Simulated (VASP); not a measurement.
A 71-atom supercell of AlN (wurtzite) holds N vacancy in charge state +1. It is relaxed twice with PBE, with the total moment held at 0 and at 2 μB. The energies compared are single points on these geometries, computed with HSE06 screened hybrid, VASP's PBE PAW potentials (set 64) (plane waves; VASP 6.6.1). Run with PREC = Normal, LREAL = Auto, ISYM = 0, NELECT = 282.0, EDIFF = 1E-5, 400 eV cut-off, 1×1×1 Γ-centred mesh, Gaussian smearing of 0.050 eV, potentials Al N.

The cell is charged, with a uniform compensating background. The supercell is sampled at Γ alone, which is coarse: total energies, pressure and levels can be off, energies of defects by several tenths of an eV.

Which spin state lies lower, and by how much?

The state with 0 μB lies lower, by 3.26 eV.

The cell is a supercell with a defect, built from AlN (wurtzite). The cell's shape and the atoms' positions come from PBE, not from a relaxation with HSE06.
